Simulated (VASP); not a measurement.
# Hf2ZnB (a cell with a defect) in VASP: notebook, part 2 of 2

VASP 6.6.1.

### Step 4. Single point, PBE

The input, INCAR:

```
SYSTEM = Hf2ZnB
  ALGO = Fast
  EDIFF = 1E-6
  ENCUT = 520
  GGA = PE
  ISIF = 2
  ISMEAR = 0
  LASPH = .TRUE.
  LCHARG = .TRUE.
  LELF = .TRUE.
  LREAL = .FALSE.
  LVHAR = .TRUE.
  LWAVE = .FALSE.
  NBANDS = 26
  NELM = 100
  PREC = Accurate
  SIGMA = 0.1
```

The input, KPOINTS:

```
k-points
0
G
  3 5 5
  0 0 0
```

The input, POSCAR:

```
Hf2ZnB
1.0
   -2.3915650000      4.7061410000      2.2976860000
    2.4044320000     -0.0417910000      2.3941350000
    2.4112260000      2.3871930000     -0.0485840000
Hf Zn B
2 1 1
Direct
    0.2762238852      0.7502350169      0.5137425086
    0.7415633983      0.2311045962      0.5062456950
    0.0216461491     -0.0434517390      1.0182102069
    0.5192072855      0.4886594146     -0.0436580236
```

Potentials or basis: VASP PAW PBE potentials, release 64 (Hf_pv, Zn, B).

Command:

```bash
$ cat potpaw_PBE.64/Hf_pv/POTCAR potpaw_PBE.64/Zn/POTCAR potpaw_PBE.64/B/POTCAR > POTCAR
$ mpirun -np 1 vasp_std > vasp.out
```

OUTCAR:

```text
SYSTEM = Hf2ZnB
   EDIFF = 1E-6
   ENCUT = 520
   GGA = PE
   ISIF = 2
   ISMEAR = 0
   LASPH = .TRUE.
   LREAL = .FALSE.
   NELM = 100
   PREC = Accurate

 ion  position               nearest neighbor table
   1  0.276  0.750  0.514-   4 2.22   3 2.32   4 2.37   3 2.39   3 2.51   4 2.56   2 3.09   2 3.24
                             2 3.30   2 3.50   2 3.52   2 3.52
   2  0.742  0.231  0.506-   4 2.24   4 2.32   4 2.38   3 2.41   3 2.51   3 2.55   1 3.09   1 3.24
                             1 3.30   1 3.50   1 3.52   1 3.52
   3  0.022  0.957  0.018-   1 2.32   1 2.39   2 2.41   1 2.51   2 2.51   2 2.55
   4  0.519  0.489  0.956-   1 2.22   2 2.24   2 2.32   1 2.37   2 2.38   1 2.56

  LATTYP: Found a triclinic cell.
 ALAT       =     3.3933849837
 B/A-ratio  =     2.0003991080
 C/A-ratio  =     0.9999939419
 COS(alpha) =     0.0040910400
 COS(beta)  =     0.4847201952
 COS(gamma) =     0.5249615499

  Lattice vectors:

 A1 = (  -2.4112260000,  -2.3871930000,   0.0485840000)
 A2 = (  -4.8095850000,  -0.1100360000,   4.7889890000)
 A3 = (  -2.4044320000,   0.0417910000,  -2.3941350000)

Analysis of symmetry for initial positions (statically):
[... 181 lines left out ...]

 val. band max:        5.3003327033   @ k =   0.3333   0.0000   0.2000
 cond. band min:       5.3354814733   @ k =  -0.3333   0.4000   0.2000
 fundamental gap:      0.0351487700
 Fermi energy:         5.3041079435

 k-point     1 :       0.0000    0.0000    0.0000
  band No.  band energies     occupation
      1     -24.5812      2.00000
      2     -24.1502      2.00000
      3     -24.0985      2.00000
      4     -24.0046      2.00000
      5     -23.9902      2.00000
      6     -23.9408      2.00000
[... 685 lines left out ...]
     25      11.9324      0.00000
     26      12.0122      0.00000

 [... further k-points ...]

------------------------ aborting loop because EDIFF is reached ----------------------------------------

  FORCE on cell =-STRESS in cart. coord.  units (eV):
  Direction    XX          YY          ZZ          XY          YZ          ZX
  --------------------------------------------------------------------------------------
  -------------------------------------------------------------------------------------
  Total       14.7674863     14.7514244     13.5217927     -0.0172041      1.2314240      0.2106544
  in kB      431.7477261    431.2781327    395.3281636     -0.5029845     36.0023708      6.1587706
  external PRESSURE =     419.4513408 kB  Pullay stress =       0.0000000 kB

 VOLUME and BASIS-vectors are now :
 -----------------------------------------------------------------------------
  energy-cutoff  :      520.00
  volume of cell :       54.80
      direct lattice vectors                 reciprocal lattice vectors
    -2.391565000  4.706141000  2.297686000    -0.104254487  0.107473153  0.106578883
     2.404432000 -0.041791000  2.394135000     0.104262354 -0.098977495  0.311248902
     2.411226000  2.387193000 -0.048584000     0.207353801  0.205295433 -0.204662065

 POSITION                                       TOTAL-FORCE (eV/Angst)
 -----------------------------------------------------------------------------------
      2.38203      2.49500      2.40588        -4.579030      1.523738      2.015591
      0.00285      4.68875      2.23258         1.538105     -1.667394     -2.469506
      2.29210      0.10537      2.33896         1.623940     -1.043505      0.591999
      2.23919      4.70601      2.31643         1.416985      1.187162     -0.138084
 -----------------------------------------------------------------------------------
    total drift:                               -0.000202      0.000464      0.000406

  FREE ENERGIE OF THE ION-ELECTRON SYSTEM (eV)
  ---------------------------------------------------
  free  energy   TOTEN  =       -26.2099749470 eV

  energy  without entropy=      -26.1991927500  energy(sigma->0) =      -26.20458385
```

OSZICAR:

```text
N       E                     dE             d eps       ncg     rms          rms(c)
DAV:   1     0.192962721198E+03    0.19296E+03   -0.17555E+04  1984   0.157E+03
DAV:   2    -0.168877864969E+02   -0.20985E+03   -0.20073E+03  2070   0.372E+02
DAV:   3    -0.300727761078E+02   -0.13185E+02   -0.12816E+02  2462   0.806E+01
DAV:   4    -0.303131981646E+02   -0.24042E+00   -0.23950E+00  2360   0.994E+00
DAV:   5    -0.303157738838E+02   -0.25757E-02   -0.25742E-02  2494   0.113E+00    0.910E+01
RMM:   6    -0.265172010547E+02    0.37986E+01   -0.11012E+01  2363   0.181E+01    0.531E+01
RMM:   7    -0.266802591325E+02   -0.16306E+00   -0.42011E+00  2278   0.155E+01    0.196E+01
RMM:   8    -0.262367812532E+02    0.44348E+00   -0.22578E+00  2707   0.117E+01    0.264E+00
RMM:   9    -0.262188774265E+02    0.17904E-01   -0.24397E-01  2717   0.370E+00    0.202E+00
RMM:  10    -0.262111268644E+02    0.77506E-02   -0.61524E-02  2498   0.122E+00    0.762E-01
RMM:  11    -0.262100157757E+02    0.11111E-02   -0.10239E-02  2626   0.562E-01    0.329E-01
RMM:  12    -0.262100391318E+02   -0.23356E-04   -0.17033E-03  3013   0.211E-01    0.232E-01
RMM:  13    -0.262100185164E+02    0.20615E-04   -0.89757E-04  2688   0.146E-01    0.115E-01
RMM:  14    -0.262099743055E+02    0.44211E-04   -0.12524E-04  2491   0.724E-02    0.364E-02
RMM:  15    -0.262099748223E+02   -0.51675E-06   -0.24126E-05  2717   0.295E-02    0.250E-02
RMM:  16    -0.262099749470E+02   -0.12474E-06   -0.57012E-06  2278   0.143E-02
   1 F= -.26209975E+02 E0= -.26204584E+02  d E =-.107822E-01
```

stdout:

```text
POSCAR found type information on POSCAR HfZnB
 POSCAR found :  3 types and       4 ions
 scaLAPACK will be used
 LDA part: xc-table for (Slater+PW92), standard interpolation
 POSCAR, INCAR and KPOINTS ok, starting setup
 FFT: planning ... GRIDC
 FFT: planning ... GRID_SOFT
 FFT: planning ... GRID
 WAVECAR not read
 entering main loop
```

It took 53 s on 1 thread of Intel Xeon Platinum 8488C (Sapphire Rapids), shared host; peak memory 0.22 GiB.

What came out:

| Property | Result |
| --- | --- |
| Free energy | -26.2100 eV |
| Pressure | 41.9 GPa |
| Largest force | 5.230 eV/Å |
| Band gap on the k mesh | none (metal or under the smearing width) |

Forces on the atoms (eV/Å):
```
Hf  -4.579  1.524  2.016
Hf   1.538 -1.667 -2.470
Zn   1.624 -1.044  0.592
B    1.417  1.187 -0.138
```

Levels at points of the mesh, in eV from the Fermi level:
```tsv
k point	band 15	band 16	band 17	band 18	band 19	band 20	band 21	band 22
(0.00, 0.00, 0.00)	-1.60	-1.25	1.37	1.64	2.08	3.29	3.85	4.70
```

Caveat: the k mesh is coarse (spacing up to 0.45 Å⁻¹), so the values aren't converged; the pressure on the cell as given is tens of GPa. The run has no spin-orbit coupling, so splittings on Hf are missing.

### Step 5. Molecular dynamics, PBE

The input, INCAR:

```
SYSTEM = Hf2ZnB
PREC     = Accurate       ! precision mode
ENCUT    = 520            ! plane-wave cutoff, eV
EDIFF    = 1E-5           ! SCF threshold, eV
ISMEAR   = 0              ! smearing method
SIGMA    = 0.1            ! smearing width, eV
LREAL    = .FALSE.        ! projectors in reciprocal space
LASPH    = .TRUE.         ! aspherical terms in the spheres
NELM     = 100            ! most SCF steps
ALGO     = Fast           ! electronic algorithm
ISIF     = 2              ! what is computed and relaxed
LWAVE    = .FALSE.        ! write WAVECAR
LCHARG   = .FALSE.        ! write CHGCAR
GGA      = PE             ! functional
NBANDS   = 26             ! bands
IBRION   = 0              ! ionic algorithm
NSW      = 30             ! ionic steps
POTIM    = 1.0            ! step
TEBEG    = 2000.0       
TEEND    = 2000.0       
ISYM     = 0            
NELMIN   = 4            
RANDOM_SEED= 904611 0 0   
MDALGO   = 1            
ANDERSEN_PROB= 0.0
```

The input, KPOINTS:

```
Automatic mesh
0
G
  3 5 5
  0 0 0
```

The input, POSCAR:

```
Hf2ZnB
1.0
   -2.3915650000      4.7061410000      2.2976860000
    2.4044320000     -0.0417910000      2.3941350000
    2.4112260000      2.3871930000     -0.0485840000
Hf Zn B
2 1 1
Direct
    0.2670090000      0.7290370000      0.4861760000
    0.7516080000      0.2258230000      0.5380000000
    0.0221250000      0.0305710000      0.9918650000
    0.5026120000      0.4781700000      0.0465390000
```

Command:

```bash
$ cat potpaw_PBE.64/Hf_pv/POTCAR potpaw_PBE.64/Zn/POTCAR potpaw_PBE.64/B/POTCAR > POTCAR
$ mpirun -np 1 vasp_std > vasp.out
```

Run time: 5.5 min. Hardware: 1 thread of Intel Xeon Platinum 8488C (Sapphire Rapids), shared host; peak memory 0.3 GiB.

Step by step:
| step | potential energy change (eV) | largest force (eV/Å) | pressure (GPa) | volume (Å³) | temperature (K) |
| --- | --- | --- | --- | --- | --- |
| 1 | 0.0000 | 6.2374 | 43.17 | 54.80 | 1974 |
| 2 | 0.0170 | 6.2946 | 43.28 | 54.80 | 1930 |
| 3 | 0.0303 | 6.3449 | 43.14 | 54.80 | 1896 |
| 4 | 0.0396 | 6.3913 | 43.50 | 54.80 | 1872 |
| 5 | 0.0443 | 6.4287 | 43.40 | 54.80 | 1860 |
| 6 | 0.0442 | 6.4556 | 43.51 | 54.80 | 1860 |
| 7 | 0.0391 | 6.4732 | 43.43 | 54.80 | 1874 |
| 8 | 0.0288 | 6.4805 | 43.45 | 54.80 | 1900 |
| 9 | 0.0133 | 6.4770 | 43.35 | 54.80 | 1940 |
| 10 | -0.0073 | 6.4623 | 43.30 | 54.80 | 1993 |
| 11 | -0.0329 | 6.4364 | 43.17 | 54.80 | 2059 |
| 12 | -0.0632 | 6.3990 | 43.07 | 54.80 | 2137 |
| 13 | -0.0980 | 6.3509 | 42.93 | 54.80 | 2227 |
| 14 | -0.1370 | 6.2914 | 42.82 | 54.80 | 2327 |
| 15 | -0.1797 | 6.2208 | 42.63 | 54.80 | 2437 |
| 16 | -0.2256 | 6.1382 | 42.52 | 54.80 | 2556 |
| 17 | -0.2743 | 6.0436 | 42.30 | 54.80 | 2681 |
| 18 | -0.3252 | 5.9369 | 42.17 | 54.80 | 2812 |
| 19 | -0.3776 | 5.8184 | 41.95 | 54.80 | 2947 |
| 20 | -0.4309 | 5.6892 | 41.82 | 54.80 | 3085 |
| 21 | -0.4843 | 5.5518 | 41.63 | 54.80 | 3222 |
| 22 | -0.5371 | 5.4074 | 41.54 | 54.80 | 3358 |
| 23 | -0.5885 | 5.2581 | 41.39 | 54.80 | 3490 |
| 24 | -0.6378 | 5.1047 | 41.30 | 54.80 | 3618 |
| 25 | -0.6843 | 4.9474 | 41.16 | 54.80 | 3737 |
| 26 | -0.7274 | 4.7855 | 41.17 | 54.80 | 3848 |
| 27 | -0.7664 | 4.6202 | 41.09 | 54.80 | 3949 |
| 28 | -0.8009 | 4.4538 | 41.13 | 54.80 | 4038 |
| 29 | -0.8303 | 4.2916 | 41.09 | 54.80 | 4113 |
| 30 | -0.8544 | 4.1395 | 41.20 | 54.80 | 4176 |

Caveat: the k mesh is coarse (spacing up to 0.45 Å⁻¹), so the values aren't converged.
